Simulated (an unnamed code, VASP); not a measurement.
Two plane-wave programs on MgO2

```xyz
3
Lattice="1.6259 0.9387 3.5400 -1.6259 0.9387 3.5400 0.0000 -1.8774 3.5400" Properties=species:S:1:pos:R:3 pbc="T T T"
Mg    0.0000    0.0000    0.0000
O     0.0000    0.0000    6.0662
O     0.0000    0.0000    4.5537
```

Change from the starting cell: volume scaled by 1.04.

Alike in both runs: task single point; functional PBEsol; k mesh 10 × 10 × 10; occupations fermi-dirac, width 0.05 eV; no spin polarisation.

```csv
,VASP,unnamed code
version,VASP 6.6.1,unnamed code
potentials or method,"VASP PAW PBE potentials, release 64 (Mg, O)",unnamed-code PAW
plane-wave cutoff (eV),520,420
valence electrons in the cell,14,22
```

The unnamed code gave:

```
gap on the k mesh at the Fermi level (eV)       : 2.00
least direct gap on the mesh (eV)               : 2.00
pressure (GPa)                                  : -9.1
largest component of the traceless stress (GPa) : 3.96
rms of the force components (eV/Å)              : 0.221
```

Task: Estimate VASP's values.

Result: gap on the k mesh at the Fermi level (eV): 1.98; least direct gap on the mesh (eV): 1.98; pressure (GPa): -9.4; largest component of the traceless stress (GPa): 3.05; rms of the force components (eV/Å): 0.144.

Atom by atom the forces differ by 0.077 eV/Å (rms over components). The two sets of potentials don't hold the same shells in valence.

Caveats: the PAW data sets were made with another functional, which shifts forces and pressure a little (VASP); the pressure holds a Pulay correction of +0.8 GPa for the finite cutoff (unnamed code); the PAW data sets come from PBE, with cores solved anew for the run's functional, which leaves a small shift of forces and pressure (unnamed code). A k mesh can miss the band edges.

Time and hardware:

|  | VASP | unnamed code |
| --- | --- | --- |
| wall time | not given | 2 s |
| run on | 1 core | 1 thread |
| processor | Intel Xeon Platinum 8488C (Sapphire Rapids) | Intel Xeon at 2.3 GHz |
| launch command | `mpirun -np 1 vasp_std > vasp.out` | `dft run input.yaml --threads 1 --pin off --max-ram 3584MiB --backend cpu --events-out ev --progress --plain --runs-dir out` |

Each time is that of a single run on a shared host, so it is rough. A run may also have computed things that aren't shown. The unnamed code was a development build.
